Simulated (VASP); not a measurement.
Wanted: the native input for a VASP 6.6.1 run.

- Task: single point
- Functional: PBE
- Potentials or basis: VASP PAW PBE potentials, release 64 (Ga_d, H, Se, B)
- Cutoff: 520 eV
- k mesh: 5 × 5 × 4, shifted
- Occupations: fermi-dirac, width 0.1 eV
- Spin: no spin polarisation
- Dipole correction: no
- Further INCAR settings: ALGO = Normal; EDIFF = 1e-06; NBANDS = 20

The structure of GaBHSe lies in POSCAR:

```
GaBHSe
1.0
    1.9468650000      3.3984960000      0.0020160000
   -2.0324140000      3.4478880000      0.0149780000
   -0.0149880000      0.0113450000      4.5909310000
Ga H Se B
1 1 1 1
Direct
    0.6421300000      0.7170430000      0.5996450000
    0.6530780000      0.6911190000      0.9037880000
    0.3168290000      0.3951390000      0.4448500000
    0.9439260000      0.9991750000      0.9743240000
```

The cell was built by a generator and needn't be a form met in nature.

One way to write it, as run:

INCAR

```
SYSTEM = GaBHSe
ALGO = Normal ; EDIFF = 1E-6
ENCUT = 520 ; GGA = PE
ISIF = 2 ; ISMEAR = -1
LASPH = .TRUE. ; LCHARG = .FALSE.
LREAL = .FALSE. ; LWAVE = .FALSE.
NBANDS = 20 ; NELM = 100
PREC = Accurate ; SIGMA = 0.1
```

KPOINTS

```
Automatic mesh
0
Gamma
  5 5 4
  0.5 0 0
```

Potentials or basis: VASP PAW PBE potentials, release 64 (Ga_d, H, Se, B).

Command:

```console
$ cat potpaw_PBE.64/Ga_d/POTCAR potpaw_PBE.64/H/POTCAR potpaw_PBE.64/Se/POTCAR potpaw_PBE.64/B/POTCAR > POTCAR
$ mpirun -np 1 vasp_std > vasp.out
```

Results of the run:

- Pressure: 8.3 GPa
- Largest force: 4.066 eV/Å
- Band gap on the k mesh: none (metal or under the smearing width)

Caveat: the k mesh is coarse (spacing up to 0.37 Å⁻¹), so the values aren't converged; forces of over 1 eV/Å show positions far from the minimum, so gaps and moduli don't describe the material at rest.

It took 35 s on 1 thread of Intel(R) Xeon(R) Platinum 8559C (Emerald Rapids), with other jobs on the host, peak memory 0.22 GiB.
